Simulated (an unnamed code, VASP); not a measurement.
# GaAs: VASP beside the unnamed code

One calculation is typed for both programs; each brings its own data sets. How far apart do they land? The cell is generated by rule, not measured, and may not be a known phase. Of the first pair: The structure shown is the start of the unnamed-code relaxation below; VASP solves that cell, so the two are compared at the walk's first step.

Calculated with the unnamed code; plane waves, with VASP 6.6.1 beside it; r2SCAN.

## Step 1: Starting point

The structure is trigonal, space group R3m (No. 160). Conventional cell: a = 4.140 Å, b = 4.140 Å, c = 9.832 Å, α = 90.00°, β = 90.00°, γ = 120.00°. Nearest to Ga lie 4 As at 2.46 to 2.53 Å. As has 4 Ga at 2.46 to 2.53 Å nearest. Farther neighbours are not listed.

As a file:

```cif
data_structure
_symmetry_space_group_name_H-M 'R3m:H'
_symmetry_Int_Tables_number 160
_cell_length_a 4.1400
_cell_length_b 4.1400
_cell_length_c 9.8322
_cell_angle_alpha 90.000
_cell_angle_beta 90.000
_cell_angle_gamma 120.000
_cell_volume 145.94
loop_
_atom_site_label
_atom_site_type_symbol
_atom_site_symmetry_multiplicity
_atom_site_Wyckoff_symbol
_atom_site_fract_x
_atom_site_fract_y
_atom_site_fract_z
_atom_site_occupancy
Ga1 Ga 3 a 0.33333 0.66667 0.66667 1
As1 As 3 a 0.33333 0.66667 0.91667 1
```

## Step 2: unnamed code: relaxation, r2SCAN

The unnamed code runs on its default PAW (the set named soft_2) files.

The two programs are compared at the cell with which this relaxation starts, whose forces are those of its first step.

Input file input.yaml:

```yaml
crystal:
  lattice:
    - [4.14, 0.0, 0.0]
    - [-2.07, 3.5853451717, 0.0]
    - [0.0, 0.0, 9.8321753694]
  atoms:
    - { symbol: Ga, position: [0.0, 0.0, 0.0] }
    - { symbol: As, position: [0.0, 0.0, 0.25] }
    - { symbol: Ga, position: [0.3333333333, 0.6666666667, 0.3333333333] }
    - { symbol: As, position: [0.3333333333, 0.6666666667, 0.5833333333] }
    - { symbol: Ga, position: [0.6666666667, 0.3333333333, 0.6666666667] }
    - { symbol: As, position: [0.6666666667, 0.3333333333, 0.9166666667] }
kpoints:
  mp_grid: { grid: [6, 6, 4] }
scf:
  occupations: { method: fixed }
  max_iter: 120
hamiltonian:
  xc: r2scan
output: {}
relax:
  f_tol: 0.01
  max_steps: 40
  cell: { fix: [a, b, angles] }
```

Command:

```
> dft run input.yaml --threads 4 --pin off --max-ram 8192MiB --backend cpu --events-out ev --progress --plain --runs-dir out
```

Numbers of over 12 decimals in the logs are rounded to 6 here.

The log of the run:

```text
Engine: dft, aarch64-unknown-linux-gnu
Pseudopotentials: kind: paw
Pseudopotential: Ga, paw, valence charge 13, recommended cutoff 500 eV (meta_gga), Ga.paw
Pseudopotential: As, paw, valence charge 15, recommended cutoff 500 eV (meta_gga), As.paw
Functional definition: r2SCAN
  parameter k0 = 0.174
  parameter k1 = 0.065
  parameter a1 = 4.9479
  exchange = r2scan_x(k0 = k0, k1 = k1, a1 = a1)
  correlation = r2scan_c
Crystal: 6 atoms, lattice volume = 145.942 Å³
Basis set: ecut = 500 eV, 3701 PW (Γ), exchange–correlation on 128×128×288 points (64 copies of the dense FFT grid, shifted against one another)
Bands: 51, of which v1, the nominal top of the filled ones, is band 42 counted from 1 (41 counted from 0)
Symmetry: 18 space group operations
Space group: R3m (ITA 160), of the structure as read, at distance tolerance 5.3e-5 Å
k-points: 24 of 144 (time reversal used)
Non-local potential: Ga, projectors of the file, l = 0: 2, l = 1: 2, l = 2: 3, l = 3: 1
Non-local potential: As, projectors of the file, l = 0: 2, l = 1: 2, l = 2: 3, l = 3: 1
PAW form: soft (Blöchl's): semilocal exchange-correlation on the pseudo side does not see the compensation charge
PAW frozen core: Ga, regenerated for the run's functional (the file was generated under x = pbe(κ = 0.804, μ = 0.219515), c = pbe(β = 0.066725))
PAW frozen core: As, regenerated for the run's functional (the file was generated under x = pbe(κ = 0.804, μ = 0.219515), c = pbe(β = 0.066725))
PAW one-centre angular grid: Ga, 590 points (default); XC on 160 Gauss nodes
PAW one-centre angular grid: As, 590 points (default); XC on 160 Gauss nodes
Initial density: superposition of atomic densities (neutral atoms: chi_scale 0, normalization atom), corrected by the library's trained network
Initial wavefunctions: pseudopotential atomic-orbital guess
Functional: x = r2scan, c = r2scan; τ floored in thin density (d = 2e-4 eV/Å³)
SCF iter   1: F=—  HF=-25967.061032 eV  |F-HF|=—  |Δ(HF+E_count)|=         —  Δρ=7.91e-3  dr2=3.36e-2  dr2_τ=1.01e-2  ethr=1.77e-3  ⟨swp⟩=4.8  Hψ=3742  notcnv=0  defer=146
preconditioner: auto → Resta (q_TF=auto, 2.488 Å⁻¹)  ε∞=3.2  [insulator: Δε(μ)=0.367 eV  Ē_g=15.182 eV  n_scr=36 (ndim 8)  ℏωp=22.6 eV  f_vac=0.109  ε∞_Penn≈3.2]
SCF iter   2: F=—  HF=-25967.078047 eV  |F-HF|=—  |Δ(HF+E_count)|=   1.70e-2  Δρ=2.06e-3  dr2=4.35e-3  dr2_τ=1.11e-4  ethr=4.00e-5  ⟨swp⟩=3.0  Hψ=2522  notcnv=0  defer=162
SCF iter   3: F=—  HF=-25967.077679 eV  |F-HF|=—  |Δ(HF+E_count)|=   3.67e-4  Δρ=1.76e-3  dr2=2.21e-3  dr2_τ=1.21e-5  ethr=5.18e-6  ⟨swp⟩=2.0  Hψ=1841  notcnv=0  defer=137
automatic band count: iteration 3 solves 50 bands in place of 51: the levels show a gap, and the empty bands left out lie too high to hold charge; the band table lists the bands solved (type scf.n_extra_bands for more)
SCF iter   4: F=—  HF=-25967.078044 eV  |F-HF|=—  |Δ(HF+E_count)|=   3.65e-4  Δρ=3.48e-4  dr2=1.59e-4  dr2_τ=2.07e-6  ethr=2.63e-6  ⟨swp⟩=3.0  Hψ=2201  notcnv=0  defer=137
SCF iter   5: F=—  HF=-25967.077998 eV  |F-HF|=—  |Δ(HF+E_count)|=   4.58e-5  Δρ=1.02e-4  dr2=1.74e-5  dr2_τ=2.79e-7  ethr=1.89e-7  ⟨swp⟩=2.0  Hψ=2146  notcnv=0  defer=79
SCF iter   6: F=—  HF=-25967.078055 eV  |F-HF|=—  |Δ(HF+E_count)|=   5.70e-5  Δρ=3.50e-5  dr2=3.50e-6  dr2_τ=3.66e-8  ethr=2.07e-8  ⟨swp⟩=2.0  Hψ=1759  notcnv=0  defer=62
SCF iter   7: F=—  HF=-25967.078056 eV  |F-HF|=—  |Δ(HF+E_count)|=   8.38e-7  Δρ=9.54e-6  dr2=2.38e-7  dr2_τ=1.49e-9  ethr=4.17e-9  ⟨swp⟩=2.0  Hψ=1426  notcnv=0  defer=62
SCF iter   8: F=-25967.078056 eV  HF=-25967.078056 eV  |F-HF|=4.00e-11  |Δ(HF+E_count)|=   5.70e-9  Δρ=1.28e-6  dr2=3.92e-9  dr2_τ=2.64e-11  ethr=1.19e-10  ⟨swp⟩=4.0  Hψ=4292  notcnv=0
SCF 1 converged in 8 iterations: F = -25967.078056 eV  dr2 = 3.92e-9
  greatest PAW one-centre occupation: 0.999 electrons in one spin orbital (limit 2), on the As atom at site 5 (counted from 0), in its partial waves of l = 2
relax step   1: F+E_penalty+E_count = -25967.07805627 eV  Δ(F+E_penalty+E_count) = +0.000e0 eV  max|allowed force component| = 1.995e-1 eV/Å  Δτ_max = 0.0000 Å  P = -4.057 GPa  Ω = 145.942 Å³  fix = [a, b, alpha, beta, gamma]  reactions: a -5.347, b -5.347 GPa  (8 SCF iters, dr2 threshold 1.00e-7 eV, accepted)
[...]
relax step   2: F+E_penalty+E_count = -25967.09578901 eV  Δ(F+E_penalty+E_count) = -1.773e-2 eV  max|allowed force component| = 7.303e-2 eV/Å  Δτ_max = 0.0270 Å  P = -2.783 GPa  Ω = 142.551 Å³  energy of the carried Pulay correction = +7.791e-4 eV  fix = [a, b, alpha, beta, gamma]  reactions: a -4.577, b -4.577 GPa  (7 SCF iters, dr2 threshold 6.00e-7 eV, accepted)
[...]
relax step   3: F+E_penalty+E_count = -25967.10011942 eV  Δ(F+E_penalty+E_count) = -4.330e-3 eV  max|allowed force component| = 1.106e-3 eV/Å  Δτ_max = 0.0081 Å  P = -3.208 GPa  Ω = 143.631 Å³  energy of the carried Pulay correction = +5.289e-4 eV  fix = [a, b, alpha, beta, gamma]  reactions: a -4.832, b -4.832 GPa  (6 SCF iters, dr2 threshold 6.00e-7 eV, accepted)
[...]
relax step   4: F+E_penalty+E_count = -25967.09961960 eV  Δ(F+E_penalty+E_count) = +4.998e-4 eV  max|allowed force component| = 1.127e-3 eV/Å  Δτ_max = 0.0000 Å  P = -3.211 GPa  Ω = 143.631 Å³  fix = [a, b, alpha, beta, gamma]  reactions: a -4.833, b -4.833 GPa  stress off target by 3.43e-2 GPa on what of the cell is left free  SCF on the basis re-selected at this cell (its energy is not comparable with the rows above)  (6 SCF iters)
basis re-selected at this cell: Δ(F+E_penalty+E_count) = +4.998e-4 eV, ΔP = -0.003 GPa vs the last step (what re-selecting the basis moved, of the pressure what is left beyond the Pulay correction that the steps carried, after the strain that the cell walked since its last selection, with what the two solves' SCF thresholds leave and, on support functions, any second-order correction that the steps lacked; it is no m [...]
SCF converged after 6 iterations
Free energy (F): -25967.099620 eV
Harris-Foulkes:  -25967.099620 eV  (|F-HF|=1.46e-11)
Internal energy: -25967.099620 eV  (E = F + TS)
E sigma→0 (E₀):  -25967.099620 eV
Fermi energy:    7.311707 eV
--- Per-component energies (eV) ---
  E_band       = -1048.648947
  E_kinetic    = 651.114766
  E_local      = -12008.736049  (includes V_loc(G=0)·N_el)
  E_nonlocal   = -728.449082
  E_hartree    = 6030.829754
  E_xc         = -407.271433
  E_vxc        = -428.214947  (∫ρ·V_xc dr)
  E_paw        = -11556.818157  (= ΣΔE_a)
  E_vpaw       = -618.487322  (= ΣTr[D̂ρ^β])
  E_aug_tail   = -0.000150  (compensation charges beyond the density's cutoff)
  E_vtau       = 22.464700  (kinetic-family band-sum trace: ∫τ·v_τ [+ j·A + Jᵃ·Aᵃ] dr)
  E_ewald      = -7941.437837
  E_core_change = -6.331433  (= ΣΔE_core)
  E_smearing   = -0.000000  (= −TS)
  E_closure    = 0.000000  (closes the sum)
  Σ components = -25967.099620   (vs F -25967.099620, Δ=0.00e0)
--- Forces (eV/Å), atoms counted from 1 ---
  atom   1  Ga    -0.00000000    -0.00000000    -0.00112751
  atom   2  As     0.00000000     0.00000000     0.00112711
  atom   3  Ga     0.00000000    -0.00000000    -0.00112751
  atom   4  As    -0.00000000     0.00000000     0.00112711
  atom   5  Ga     0.00000000    -0.00000000    -0.00112751
  atom   6  As    -0.00000000     0.00000000     0.00112711
  max |Σ_I F_I| component: 1.20e-6 eV/Å
--- Stress (GPa, compression-positive) ---
       -4.833481       0.000000       0.000000
        0.000000      -4.833481       0.000000
        0.000000       0.000000       0.034283
  P = ⅓ Tr σ = -3.2109 GPa (-32.109 kbar)
--- Relaxed structure (3 steps of the walk, 3 accepted, 1 SCFs on fresh bases) ---
  F+E_penalty+E_count = -25967.09961960 eV   max|allowed force component| = 1.127e-3 eV/Å   (the final SCF, on the basis selected at the relaxed cell)
  cell:  # Å, volume = 143.6312 Å³
    - [4.140000, 0, 0]
    - [-2.070000, 3.585345, 0]
    - [0, 0, 9.676479]
  atoms:
    - { symbol: Ga, position: [0, -1.947560480060405e-19, -0.00191904] }
    - { symbol: As, position: [0, 1.9475604800604054e-19, 0.251919] }
    - { symbol: Ga, position: [0.333333, 0.666667, 0.331414] }
    - { symbol: As, position: [0.333333, 0.666667, 0.585252] }
    - { symbol: Ga, position: [0.666667, 0.333333, 0.664748] }
    - { symbol: As, position: [0.666667, 0.333333, 0.918586] }
```

Elapsed: 29 s, on 4 threads of Arm Neoverse V1, shared host; peak memory 0.78 GiB.

## Step 3: VASP: single point, r2SCAN, start cell, pair 1

The same cell, functional and mesh now go to VASP, with its own data sets.

Lines of VASP's logs that name or quote its potential files are left out.

Input file INCAR:

```
SYSTEM = GaAs
PREC = Accurate
ENCUT = 440
EDIFF = 1E-06
NELM = 120
ISMEAR = 0
SIGMA = 0.01
LREAL = .FALSE.
ALGO = Normal
METAGGA = R2SCAN
LASPH = .TRUE.
NBANDS = 33
LORBIT = 11
LWAVE = .FALSE.
LCHARG = .FALSE.
ISIF = 2
GGA_COMPAT = .FALSE.
EFERMI = MIDGAP
LMIXTAU = .TRUE.
KPAR = 2
```

Input file POSCAR:

```
GaAs
1.0
    4.1400000000      0.0000000000      0.0000000000
   -2.0700000000      3.5853450000      0.0000000000
    0.0000000000      0.0000000000      9.8321750000
Ga As
3 3
Direct
    0.0000000000      0.0000000000      0.0000000000
    0.3333333333      0.6666666667      0.3333333672
    0.6666666667      0.3333333333      0.6666667345
    0.0000000000      0.0000000000      0.2500000254
    0.3333333333      0.6666666667      0.5833333927
    0.6666666667      0.3333333333      0.9166666582
```

Input file KPOINTS:

```
Automatic mesh
0
Gamma
6 6 4
0 0 0
```

The projector-augmented-wave data sets are Ga_d and As (PBE family, release 64).

Command:

```
> mpirun -np 2 vasp_std
```

The log of the run:

```text
[banner, memory and clock lines left out]
running    2 mpi-ranks, on    1 nodes
 distrk:  each k-point on    1 cores,    2 groups
 distr:  one band on    1 cores,    1 groups

 POSCAR found type information on POSCAR GaAs
 POSCAR found :  2 types and       6 ions
|                                                                             |
|               ----> ADVICE to this user running VASP <----                  |
|                                                                             |
|     You enforced a specific xc type in the INCAR file but a different       |
|     [... a line on the potential file left out ...]
|     I HOPE YOU KNOW WHAT YOU ARE DOING!                                     |
|                                                                             |

 LDA part: xc-table for (None), standard interpolation
 POSCAR, INCAR and KPOINTS ok, starting setup
 FFT: planning ... GRIDC
 FFT: planning ... GRID_SOFT
 FFT: planning ... GRID
 WAVECAR not read
 entering main loop
       N       E                     dE             d eps       ncg     rms          rms(c)
DAV:   1     0.330370600119E+03    0.33037E+03   -0.24276E+04  1633   0.209E+03
DAV:   2    -0.336769100469E+02   -0.36405E+03   -0.35538E+03  1722   0.495E+02
DAV:   3    -0.851085233184E+02   -0.51432E+02   -0.50058E+02  1861   0.147E+02
DAV:   4    -0.872574880608E+02   -0.21490E+01   -0.21425E+01  1945   0.321E+01
DAV:   5    -0.873061450542E+02   -0.48657E-01   -0.48606E-01  1968   0.449E+00    0.514E+00
DAV:   6    -0.849053658545E+02    0.24008E+01   -0.15955E+00  2174   0.167E+01    0.296E+00
DAV:   7    -0.798905961038E+02    0.50148E+01   -0.94277E-01  1621   0.542E+00    0.140E+00
DAV:   8    -0.811282683053E+02   -0.12377E+01   -0.11180E+00  1682   0.529E+00    0.625E-01
DAV:   9    -0.809515661366E+02    0.17670E+00   -0.97191E-02  1754   0.263E+00    0.414E-01
DAV:  10    -0.809382973880E+02    0.13269E-01   -0.44430E-02  1704   0.144E+00    0.283E-01
DAV:  11    -0.809452598240E+02   -0.69624E-02   -0.14733E-01  1654   0.257E+00    0.958E-02
DAV:  12    -0.809673513348E+02   -0.22092E-01   -0.12306E-02  1781   0.857E-01    0.125E-01
DAV:  13    -0.808843973207E+02    0.82954E-01   -0.29122E-02  1629   0.945E-01    0.197E-01
DAV:  14    -0.809679732385E+02   -0.83576E-01   -0.74836E-02  1602   0.174E+00    0.639E-02
DAV:  15    -0.809713086859E+02   -0.33354E-02   -0.49446E-03  1967   0.384E-01    0.918E-02
DAV:  16    -0.809731962274E+02   -0.18875E-02   -0.16372E-03  1674   0.270E-01    0.820E-02
DAV:  17    -0.809733100382E+02   -0.11381E-03   -0.52276E-05  1963   0.567E-02    0.702E-02
DAV:  18    -0.809733935796E+02   -0.83541E-04   -0.90142E-05  1648   0.586E-02    0.415E-02
DAV:  19    -0.809734187600E+02   -0.25180E-04   -0.13699E-05  1827   0.257E-02    0.266E-02
DAV:  20    -0.809734339686E+02   -0.15209E-04   -0.30294E-05  1877   0.360E-02    0.124E-02
DAV:  21    -0.809734830270E+02   -0.49058E-04   -0.39736E-05  1654   0.319E-02    0.869E-04
DAV:  22    -0.809734814516E+02    0.15753E-05   -0.25407E-06  1780   0.964E-03    0.280E-03
DAV:  23    -0.809734851998E+02   -0.37481E-05   -0.89531E-07   989   0.583E-03    0.238E-03
DAV:  24    -0.809734844387E+02    0.76104E-06   -0.38079E-07   892   0.435E-03
   1 F= -.80973484E+02 E0= -.80973484E+02  d E =-.105124-174
```

(Continued in part 2 of 2.)

[Lines on the potential files, build, host, timing and source positions are cut from VASP's logs without a mark.]

[Logs are printed without paths, hosts, clocks, repeated set-up lines and the standing remarks that a program may print on its own settings, such as how far it seeks lower states.]

[Hosts, paths, dates, database ids (printed as entryN), source tags and the programs' standing remarks are cut or masked in the printed files.]

[VASP runs that did not converge can be left out without a line of their own.]
